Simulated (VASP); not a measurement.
# Hf2CO2 in VASP: single point with revPBE+D3(BJ)

Aim: the single point of Hf2CO2 with revPBE+D3(BJ).

Program: VASP 6.6.1. These are calculated values, not measurements. Logs are shortened: lines on timing, memory, paths and dates and some standing lists are left out, and cuts for length are marked.

## (1) The cell of the first run

The cell holds a slab with vacuum, 5 atoms: a = 3.321 Å, b = 3.321 Å, c = 22.780 Å, α = 90.00°, β = 90.00°, γ = 120.00°.

## (2) Single point, revPBE+D3(BJ)

File INCAR:

```
SYSTEM = Hf2CO2
ALGO     = Normal         ! electronic algorithm
DIPOL    = 0.5 0.5 0.567
EDIFF    = 1E-6           ! SCF threshold, eV
ENCUT    = 520            ! plane-wave cutoff, eV
GGA      = RE             ! functional
GGA_COMPAT= .FALSE.      
IDIPOL   = 3            
ISIF     = 2              ! what is computed and relaxed
ISMEAR   = 0              ! smearing method
IVDW     = 12             ! dispersion correction
LASPH    = .TRUE.         ! aspherical terms in the spheres
LCHARG   = .TRUE.         ! write CHGCAR
LDIPOL   = .TRUE.       
LELF     = .TRUE.         ! ELF
LREAL    = .FALSE.        ! projectors in reciprocal space
LVACPOTAV= .TRUE.       
LVHAR    = .TRUE.       
LWAVE    = .FALSE.        ! write WAVECAR
NBANDS   = 26             ! bands
NELM     = 120            ! most SCF steps
NELMDL   = -8           
PREC     = Accurate       ! precision mode
SIGMA    = 0.04           ! smearing width, eV
```

File KPOINTS:

```
k-points
0
G
  12 12 1
  0 0 0
```

File POSCAR:

```
Hf2CO2
1.0
    3.3209324504      0.0000000000      0.0000000000
   -1.6604662252      2.8760118663      0.0000000000
    0.0000000000      0.0000000000     22.7800000000
O Hf C
2 2 1
Direct
    0.0000000000      0.0000000000      0.4671602836
    0.3333333333      0.6666666667      0.6674976258
    0.3333333333      0.6666666667      0.5069535103
    0.0000000000      0.0000000000      0.6271253941
    0.6666666667      0.3333333333      0.5670298299
```

Potentials or basis: VASP PAW PBE potentials, release 64 (O, Hf_pv, C).

Run with:

```console
> cat potpaw_PBE.64/O/POTCAR potpaw_PBE.64/Hf_pv/POTCAR potpaw_PBE.64/C/POTCAR > POTCAR
> mpirun -np 1 vasp_std > vasp.out
```

OUTCAR:

```text
SYSTEM = Hf2CO2
   EDIFF = 1E-6
   ENCUT = 520
   GGA = RE
   ISIF = 2
   ISMEAR = 0
   IVDW = 12
   LASPH = .TRUE.
   LREAL = .FALSE.
   NELM = 120
   NELMDL = -8
   PREC = Accurate
 IVDW          = 12

 ion  position               nearest neighbor table
   1  0.000  0.000  0.467-   3 2.12   3 2.12   3 2.12
   2  0.333  0.667  0.667-   4 2.13   4 2.13   4 2.13
   3  0.333  0.667  0.507-   1 2.12   1 2.12   1 2.12   5 2.36   5 2.36   5 2.36   4 3.34   4 3.34
                             4 3.34
   4  0.000  0.000  0.627-   2 2.13   2 2.13   2 2.13   5 2.36   5 2.36   5 2.36   3 3.34   3 3.34
                             3 3.34
   5  0.667  0.333  0.567-   3 2.36   3 2.36   3 2.36   4 2.36   4 2.36   4 2.36

  LATTYP: Found a hexagonal cell.
 ALAT       =     3.3209324504
 C/A-ratio  =     6.8595192285

  Lattice vectors:

 A1 = (   3.3209324504,   0.0000000000,   0.0000000000)
 A2 = (  -1.6604662252,   2.8760118663,   0.0000000000)
 A3 = (   0.0000000000,   0.0000000000,  22.7800000000)

Analysis of symmetry for initial positions (statically):
=====================================================================
 Subroutine PRICEL returns:
 Original cell was already a primitive cell.

 Routine SETGRP: Setting up the symmetry group for a
 hexagonal supercell.

 Subroutine GETGRP returns: Found  6 space group operations
 (whereof  6 operations were pure point group operations)
 out of a pool of 24 trial point group operations.

The static configuration has the point symmetry C_3v.

Analysis of symmetry for dynamics (positions and initial velocities):
=====================================================================
 Subroutine PRICEL returns:
 Original cell was already a primitive cell.

 Routine SETGRP: Setting up the symmetry group for a
 hexagonal supercell.

 Subroutine GETGRP returns: Found  6 space group operations
 (whereof  6 operations were pure point group operations)
 out of a pool of 24 trial point group operations.

The dynamic configuration has the point symmetry C_3v.

 Subroutine INISYM returns: Found  6 space group operations
 (whereof  6 operations are pure point group operations),
 and found     1 'primitive' translations

----------------------------------------------------------------------------------------

                                     Primitive cell

  volume of cell :     217.5727

  direct lattice vectors                    reciprocal lattice vectors
     3.320932450  0.000000000  0.000000000     0.301120247  0.173851856  0.000000000
    -1.660466225  2.876011866  0.000000000     0.000000000  0.347703711  0.000000000
     0.000000000  0.000000000 22.780000000     0.000000000  0.000000000  0.043898156

  length of vectors
     3.320932450  3.320932450 22.780000000     0.347703711  0.347703711  0.043898156

  position of ions in fractional coordinates (direct lattice)
     0.000000000  0.000000000  0.467160284
     0.333333333  0.666666667  0.667497626
     0.333333333  0.666666667  0.506953510
     0.000000000  0.000000000  0.627125394
     0.666666667  0.333333333  0.567029830

  ion indices of the primitive-cell ions
   primitive index   ion index
                 1           1
                 2           2
                 3           3
                 4           4
                 5           5

----------------------------------------------------------------------------------------

 KPOINTS: k-points

Automatic generation of k-mesh.
 Grid dimensions read from file:
 generate k-points for:   12   12    1

 Generating k-lattice:

  Cartesian coordinates                     Fractional coordinates (reciprocal lattice)
     0.025093354  0.014487655  0.000000000     0.083333333 -0.000000000  0.000000000
     0.000000000  0.028975309  0.000000000     0.000000000  0.083333333  0.000000000
     0.000000000  0.000000000  0.043898156     0.000000000  0.000000000  1.000000000

  Length of vectors
     0.028975309  0.028975309  0.043898156

  Shift w.r.t. Gamma in fractional coordinates (k-lattice)
     0.000000000  0.000000000  0.000000000

 Subroutine IBZKPT returns following result:
 ===========================================

 Found     19 irreducible k-points:

 Following reciprocal coordinates:
            Coordinates               Weight
  0.000000  0.000000  0.000000      1.000000
  0.083333 -0.000000  0.000000      6.000000
  0.166667 -0.000000  0.000000      6.000000
  0.250000 -0.000000  0.000000      6.000000
  0.333333 -0.000000  0.000000      6.000000
  0.416667 -0.000000  0.000000      6.000000
[... 11 lines left out ...]
  0.333333  0.250000  0.000000     12.000000
  0.333333  0.333333  0.000000      2.000000
   k-points           NKPTS =     19   k-points in BZ     NKDIM =     19   number of bands    NBANDS=     26
   number of dos      NEDOS =    301   number of ions     NIONS =      5
   total plane-waves  NPLWV = 141120
   dimension x,y,z NGX =    28 NGY =   28 NGZ =  180
   dimension x,y,z NGXF=    56 NGYF=   56 NGZF=  360
   ions per type =               2   2   1
   NGX,Y,Z   is equivalent  to a cutoff of  14.02, 14.02, 13.14 a.u.
   NGXF,Y,Z  is equivalent  to a cutoff of  28.03, 28.03, 26.27 a.u.
 SYSTEM =  Hf2CO2
   PREC   = accura    normal or accurate (medium, high low for compatibility)
   ISTART =      0    job   : 0-new  1-cont  2-samecut
   ICHARG =      2    charge: 1-file 2-atom 10-const
   ISPIN  =      1    spin polarized calculation?
   LNONCOLLINEAR =      F non collinear calculations
   LSORBIT =      F    spin-orbit coupling
   LASPH  =      T    aspherical Exc in radial PAW
   ENCUT  =  520.0 eV  38.22 Ry    6.18 a.u.   6.17  6.17 42.36*2*pi/ulx,y,z
   NELM   =    120;   NELMIN=  2; NELMDL= -8     # of ELM steps
   EDIFF  = 0.1E-05   stopping-criterion for ELM
   LREAL  =      F    real-space projection
   EDIFFG = 0.1E-04   stopping-criterion for IOM
   NSW    =      0    number of steps for IOM
   IBRION =     -1    ionic relax: 0-MD 1-quasi-New 2-CG
   NFREE  =      0    steps in history (QN), initial steepest desc. (CG)
   ISIF   =      2    stress and relaxation
   ISYM   =      2    0-nonsym 1-usesym 2-fastsym
   POTIM  = 0.5000    time-step for ionic-motion
   TEBEG  =    0.0;   TEEND  =   0.0 temperature during run
   PSTRESS=    0.0 pullay stress
   NELECT =      36.0000    total number of electrons
   NUPDOWN=      -1.0000    fix difference up-down
   EMIN   =  10.00;   EMAX   =-10.00  energy-range for DOS
   EFERMI =   0.00;   METHOD = LEGACY
   ISMEAR =     0;   SIGMA  =   0.04  broadening in eV -4-tet -1-fermi 0-gaus
   EFERMI_NEDOS =   21; number of points for ismear=-14 and -15
   IALGO  =     38    algorithm
   IMIX   =      4    mixing-type and parameters
     AMIX     =   0.40;   BMIX     =  1.00
     AMIX_MAG =   1.60;   BMIX_MAG =  1.00
  volume/ion in A,a.u.               =      43.51       293.65
  Fermi-wavevector in a.u.,A,eV,Ry     =   0.898754  1.698399 10.990226  0.807759
  Thomas-Fermi vector in A             =   2.021503
   LORBIT       =      0    0 simple, 1 ext, 2 COOP (PROOUT), +10 PAW based schemes
   GGA     = RE    functional components
   LHFCALC =     F    Hartree Fock is set to
   AEXX    =    0.0000 exact exchange contribution
   IVDW    =    12    specifies the selected vdW correction
   LEPSILON=     F    determine dielectric tensor
   LRPA    =     F    only Hartree local field effects (RPA)
 non-spin polarized calculation
 Gauss-broadening in eV      SIGMA  =   0.04
  energy-cutoff  :      520.00
  volume of cell :      217.57
 maximum number of plane-waves:      5905
 NGX is ok and might be reduce to    28
   NGX = 13   NGY = 13   NGZ = 85

 dipolmoment           0.000000      0.000000     -0.000000 electrons x Angstroem

 number of electron      36.0000002 magnetization

 dipolmoment           0.000000      0.000000      0.005582 electrons x Angstroem

 Free energy of the ion-electron system (eV)
  ---------------------------------------------------
  ext. energy  EPLUGINS =         0.00000000
  ---------------------------------------------------
  free energy    TOTEN  =       -48.93584103 eV

  energy without entropy =      -48.93584103  energy(sigma->0) =      -48.93584103

 E-fermi :  -2.0342     XC(G=0):  -3.8115

 val. band max:       -2.2737572525   @ k =   0.0000   0.0000   0.0000
 cond. band min:      -1.1153216804   @ k =   0.5000  -0.0000   0.0000
 fundamental gap:      1.1584355721
 Fermi energy:        -2.0342165996

 k-point     1 :       0.0000    0.0000    0.0000
  band No.  band energies     occupation
      1     -33.1322      2.00000
      2     -32.8702      2.00000
      3     -32.6764      2.00000
      4     -32.6764      2.00000
      5     -32.6460      2.00000
      6     -32.6460      2.00000
[... 18 lines left out ...]
     25       1.9413      0.00000
     26       2.8368      0.00000

 k-point     2 :       0.0833   -0.0000    0.0000
  band No.  band energies     occupation
      1     -33.1210      2.00000
      2     -32.8758      2.00000
      3     -32.7080      2.00000
      4     -32.6857      2.00000
      5     -32.6846      2.00000
      6     -32.6519      2.00000
[... 18 lines left out ...]
     25       2.0690      0.00000
     26       2.9006      0.00000

 k-point     3 :       0.1667   -0.0000    0.0000
  band No.  band energies     occupation
      1     -33.0899      2.00000
      2     -32.9113      2.00000
      3     -32.7974      2.00000
      4     -32.7632      2.00000
      5     -32.7102      2.00000
      6     -32.6685      2.00000
[... 18 lines left out ...]
     25       2.5959      0.00000
     26       3.0433      0.00000

 k-point     4 :       0.2500   -0.0000    0.0000
  band No.  band energies     occupation
      1     -33.0475      2.00000
      2     -33.0117      2.00000
      3     -32.9323      2.00000
      4     -32.7972      2.00000
      5     -32.7426      2.00000
      6     -32.6920      2.00000
[... 18 lines left out ...]
     25       3.1313      0.00000
     26       3.3179      0.00000

 k-point     5 :       0.3333   -0.0000    0.0000
  band No.  band energies     occupation
      1     -33.1377      2.00000
      2     -33.0747      2.00000
      3     -32.9853      2.00000
      4     -32.8085      2.00000
      5     -32.7740      2.00000
      6     -32.7161      2.00000
[... 18 lines left out ...]
     25       3.6318      0.00000
     26       4.1392      0.00000

 k-point     6 :       0.4167   -0.0000    0.0000
  band No.  band energies     occupation
      1     -33.2313      2.00000
      2     -33.1655      2.00000
      3     -32.9448      2.00000
      4     -32.8184      2.00000
      5     -32.7966      2.00000
      6     -32.7339      2.00000
[... 282 lines left out ...]
 k-point    16 :       0.4167    0.1667    0.0000
  band No.  band energies     occupation
      1     -33.2175      2.00000
      2     -33.1634      2.00000
      3     -32.9078      2.00000
      4     -32.9020      2.00000
      5     -32.8236      2.00000
      6     -32.8197      2.00000
[... 18 lines left out ...]
     25       4.2459      0.00000
     26       5.5412      0.00000

 k-point    17 :       0.2500    0.2500    0.0000
  band No.  band energies     occupation
      1     -33.1509      2.00000
      2     -33.1310      2.00000
      3     -32.9331      2.00000
      4     -32.8973      2.00000
      5     -32.8577      2.00000
      6     -32.8063      2.00000
[... 18 lines left out ...]
     25       4.1259      0.00000
     26       5.1099      0.00000

 k-point    18 :       0.3333    0.2500    0.0000
  band No.  band energies     occupation
      1     -33.1647      2.00000
      2     -33.1338      2.00000
      3     -32.9695      2.00000
      4     -32.9018      2.00000
      5     -32.8785      2.00000
      6     -32.8285      2.00000
[... 18 lines left out ...]
     25       4.3669      0.00000
     26       5.2719      0.00000

 k-point    19 :       0.3333    0.3333    0.0000
  band No.  band energies     occupation
      1     -33.1334      2.00000
      2     -33.1162      2.00000
      3     -33.0237      2.00000
      4     -32.9329      2.00000
      5     -32.8601      2.00000
      6     -32.8492      2.00000
[... 18 lines left out ...]
     25       4.7805      0.00000
     26       4.7891      0.00000

------------------------ aborting loop because EDIFF is reached ----------------------------------------

 Edisp (eV)   -1.69779

 E8    (eV) :    -1.2215

  FORCE on cell =-STRESS in cart. coord.  units (eV):
  Direction    XX          YY          ZZ          XY          YZ          ZX
  --------------------------------------------------------------------------------------
  -------------------------------------------------------------------------------------
  Total      -4.38929    -4.38929    -0.35857    -0.00000     0.00000     0.00000
  in kB     -32.32216   -32.32216    -2.64045    -0.00000     0.00000     0.00000
  external pressure =      -22.43 kB  Pullay stress =        0.00 kB

 VOLUME and BASIS-vectors are now :
 -----------------------------------------------------------------------------
  energy-cutoff  :      520.00
  volume of cell :      217.57
      direct lattice vectors                 reciprocal lattice vectors
     3.320932450  0.000000000  0.000000000     0.301120247  0.173851856  0.000000000
    -1.660466225  2.876011866  0.000000000     0.000000000  0.347703711  0.000000000
     0.000000000  0.000000000 22.780000000     0.000000000  0.000000000  0.043898156

 POSITION                                       TOTAL-FORCE (eV/Angst)
 -----------------------------------------------------------------------------------
      0.00000      0.00000     10.64191         0.000000     -0.000000     -0.004194
     -0.00000      1.91734     15.20560        -0.000000     -0.000000     -0.174000
     -0.00000      1.91734     11.54840        -0.000000      0.000000      0.044184
      0.00000      0.00000     14.28592         0.000000     -0.000000      0.112894
      1.66047      0.95867     12.91694        -0.000000     -0.000000      0.021116
 -----------------------------------------------------------------------------------
    total drift:                               -0.000000      0.000000     -0.000407

  FREE ENERGIE OF THE ION-ELECTRON SYSTEM (eV)
  ---------------------------------------------------
  free  energy   TOTEN  =       -50.6336281302 eV

  energy  without entropy=      -50.6336281302  energy(sigma->0) =      -50.63362813

 vacuum level on the upper side and lower side of the slab         3.003         2.897
```

It took 7.1 min on 1 thread of Intel Xeon (Emerald Rapids), shared host; peak memory 0.44 GiB.

Results:

```yaml
Free_energy: -50.6336 eV
Largest_force: 0.174 eV/Å
Band_gap_on_the_k_mesh: 1.16 eV (least direct gap 2.24 eV)
Dispersion_energy_per_atom: -0.340 eV
```

Forces in eV/Å, atoms in the order of the input:
```
O    0.000  0.000 -0.004
O    0.000  0.000 -0.174
Hf   0.000  0.000  0.044
Hf   0.000  0.000  0.113
C    0.000  0.000  0.021
```

Levels at points of the mesh, in eV from the valence-band top:
| k point | band 16 | band 17 | band 18 | band 19 | band 20 | band 21 |
| --- | --- | --- | --- | --- | --- | --- |
| (0.00, 0.00, 0.00) | -1.27 | 0.00 | 0.00 | 2.24 | 2.24 | 2.63 |
| (0.50, 0.00, 0.00) | -2.80 | -1.35 | -1.18 | 1.16 | 3.72 | 4.54 |

Caveat: the PAW data sets were made with another functional, which shifts forces and pressure a little; spin-orbit coupling is left out, which moves the levels of the heavy elements.
